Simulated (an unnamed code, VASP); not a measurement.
# Cross-check of Ga2PtSe5 (1T-PtSe2 under alpha-Ga2Se3 ferroelectric layer, AA') between VASP and the unnamed code, part 2 of 2

One calculation is typed for both programs; each brings its own data sets. How far apart do they land? Of the first pair: The structure shown is the start of the unnamed-code relaxation below; VASP solves that cell, so the two are compared at the walk's first step.

VASP 6.6.1 and the unnamed code.

So far: The structure; the unnamed code: relaxation, PBE with D3(BJ); VASP: single point, PBE with D3(BJ), start cell, pair 1.

### 4. Differences

Known differences besides the potentials themselves: the unnamed code cuts the interaction across the vacuum, VASP repeats the sheet with a dipole correction (LDIPOL); the data sets hold 124 valence electrons in the unnamed code (on its default PAW (the set named soft_2) files) and 66 in VASP; the cutoff is 420 eV in the unnamed code and 400 eV in VASP. Total energies have different zeros and are not compared.

Forces (eV/Å; atoms numbered as in POSCAR):

| atom | unnamed code x, y, z | VASP x, y, z |
| --- | --- | --- |
| Se1 | 0.000, 0.000, -1.711 | 0.000, 0.000, -1.716 |
| Se2 | 0.000, 0.000, 1.192 | 0.000, 0.000, 1.199 |
| Se3 | 0.000, 0.000, 0.908 | 0.000, 0.000, 0.884 |
| Se4 | 0.000, 0.000, -0.241 | 0.000, 0.000, -0.234 |
| Se5 | 0.000, 0.000, -0.090 | 0.000, 0.000, -0.071 |
| Pt6 | 0.000, 0.000, 0.035 | 0.000, 0.000, 0.035 |
| Ga7 | 0.000, 0.000, 0.246 | 0.000, 0.000, 0.252 |
| Ga8 | 0.000, 0.000, -0.339 | 0.000, 0.000, -0.347 |

The forces differ by 7.1 meV/Å r.m.s., which is 1.5 % of the r.m.s. force of 0.475 eV/Å (both taken over all components). Where the cell holds vacuum, a pressure given here is an average over it and none of the material.

### 5. The unnamed code: relaxation, PBE with D3(BJ)

This run makes the geometry at which the two programs are then compared.

The structure compared here is the end of the unnamed-code relaxation.

This is the run of step 2 again, met here at its other cell.

### 6. VASP: single point, PBE with D3(BJ), relaxed cell, pair 2

The same cell, functional, mesh and smearing now go to VASP, with its own data sets.

Input file INCAR:

```
SYSTEM = Ga2PtSe5
PREC = Accurate
ENCUT = 400
EDIFF = 1E-06
NELM = 120
ISMEAR = -1
SIGMA = 0.05
LREAL = .FALSE.
ALGO = Normal
GGA = PE
IVDW = 12
NBANDS = 41
LASPH = .TRUE.
LORBIT = 11
LWAVE = .FALSE.
LCHARG = .FALSE.
ISIF = 2
LDIPOL = .TRUE.
IDIPOL = 3
DIPOL = 0.5 0.5 0.499
LVHAR = .TRUE.
GGA_COMPAT = .FALSE.
EFERMI = MIDGAP
NELMDL = -8
KPAR = 2
```

Input file POSCAR:

```
Ga2PtSe5
1.0
    3.7545766758      0.0000000000      0.0000000000
   -1.8772883379      3.2515587817      0.0000000000
    0.0000000000      0.0000000000     54.8378662422
Se Pt Ga
5 1 2
Direct
    0.6666666667      0.3333333333      0.3814901156
    0.3333333333      0.6666666667      0.4287664822
    0.3333333333      0.6666666667      0.4953044273
    0.0000000000      0.0000000000      0.5593509942
    0.3333333333      0.6666666667      0.6115910664
    0.0000000000      0.0000000000      0.4051603668
    0.0000000000      0.0000000000      0.5166738587
    0.6666666667      0.3333333333      0.5884971449
```

Input file KPOINTS:

```
Automatic mesh
0
Gamma
12 12 1
0 0 0
```

The projector-augmented-wave data sets are Se, Pt and Ga_d (PBE family, release 64).

Launch:

```sh
$ mpirun -np 2 vasp_std
```

Numbers of over 12 decimals in the logs are rounded to 6 here.

Output:

```text
[banner, memory and clock lines left out]
running    2 mpi-ranks, on    1 nodes
[...]
LDA part: xc-table for (Slater+PW92), standard interpolation
 [... a notice as in an earlier step ...]

 POSCAR, INCAR and KPOINTS ok, starting setup
[...]
entering main loop
       N       E                     dE             d eps       ncg     rms          rms(c)
DAV:   1     0.475485017633E+03    0.47549E+03   -0.22639E+04  1830   0.108E+03
DAV:   2     0.309445324614E+02   -0.44454E+03   -0.43062E+03  2262   0.252E+02
DAV:   3    -0.313865741760E+02   -0.62331E+02   -0.60891E+02  1938   0.101E+02
DAV:   4    -0.344004535068E+02   -0.30139E+01   -0.29927E+01  2274   0.265E+01
[...]
DAV:  26    -0.330531954256E+02   -0.38642E-05   -0.43395E-08  1088   0.860E-04    0.188E-04
DAV:  27    -0.330531979902E+02   -0.25646E-05   -0.56179E-08  1120   0.666E-04    0.205E-04
DAV:  28    -0.330531984364E+02   -0.44616E-06   -0.14832E-08  1035   0.470E-04
   1 F= -.35466208E+02 E0= -.35466055E+02  d E =-.305602E-03
```

Hardware: 2 MPI ranks of Intel Xeon Platinum 8488C (Sapphire Rapids), shared host.

OUTCAR, selected parts (step 6):

```text
 Edisp (eV)   -2.41301

  Total      -0.05866    -0.05866    -0.01919     0.00000     0.00000     0.00000
  in kB      -0.14040    -0.14040    -0.04591     0.00000     0.00000     0.00000
  external pressure =       -0.11 kB  Pullay stress =        0.00 kB

 POSITION                                       TOTAL-FORCE (eV/Angst)
 -----------------------------------------------------------------------------------
      1.87729      1.08385     20.92010         0.000000     -0.000000      0.000248
     -0.00000      2.16771     23.51264        -0.000000      0.000000     -0.001431
     -0.00000      2.16771     27.16144         0.000000     -0.000000     -0.025172
      0.00000      0.00000     30.67362        -0.000000     -0.000000      0.004844
     -0.00000      2.16771     33.53835        -0.000000      0.000000      0.020719
      0.00000      0.00000     22.21813         0.000000     -0.000000     -0.001224
      0.00000      0.00000     28.33329        -0.000000      0.000000      0.005947
      1.87729      1.08385     32.27193        -0.000000     -0.000000     -0.003930
 -----------------------------------------------------------------------------------
    total drift:                               -0.000001     -0.000001     -0.000401

  FREE ENERGIE OF THE ION-ELECTRON SYSTEM (eV)
  ---------------------------------------------------
  free  energy   TOTEN  =       -35.4662078179 eV

  energy  without entropy=      -35.4659022154  energy(sigma->0) =      -35.46605502

[... 1 part as in an earlier step ...]

[... 2 further parts left out ...]
[key lines of the parts left out:]
E-fermi :  -2.5068
```

### 7. Differences

What differs besides the data sets and the points named for the pairs above, as far as they apply: the data sets hold 124 valence electrons in the unnamed code (on its default PAW (the set named soft_2) files) and 66 in VASP. Total energies have different zeros and are not compared.

The two programs side by side:

| quantity | unnamed code | VASP | difference |
| --- | --- | --- | --- |
| gap on the k mesh (eV) | 0.574 | 0.564 | +0.010 |

The largest component of a force difference here is 25 meV/Å. A gap on the mesh is an upper bound, since the band edges may lie between its points; neither run holds spin-orbit coupling, which can move the band edges of a compound of Pt. Where the cell holds vacuum, a pressure given here is an average over it and none of the material.

### 8. Results

| Property | Result |
| --- | --- |
| r.m.s. force difference (single point, PBE with D3(BJ), start cell, pair 1) | 1.5 % of the r.m.s. force |
| difference in gap on the k mesh (single point, PBE with D3(BJ), relaxed cell, pair 2) | 0.010 eV |
| r.m.s. force difference (single point, PBE with D3(BJ), relaxed cell, pair 2) | 6.8 meV/Å |

The r.m.s. force difference is 6.8 meV/Å (single point, PBE with D3(BJ), relaxed cell, pair 2), within the 12 meV/Å picked in this series as the mark of a large difference. The data sets hold unlike numbers of valence electrons (124 in the unnamed code and 66 in VASP), so part of the differences may come from the potentials. Such differences can come from data sets, numerical settings and the points named under the comparisons, not from the functional's error against experiment.

[Lines on the potential files, build, host, timing and source positions are cut from VASP's logs without a mark.]

[Logs are printed without paths, hosts, clocks, repeated set-up lines and the standing remarks that a program may print on its own settings, such as how far it seeks lower states.]

[Hosts, paths, dates, database ids (printed as entryN), source tags and the programs' standing remarks are cut or masked in the printed files.]

[VASP runs that did not converge can be left out without a line of their own.]
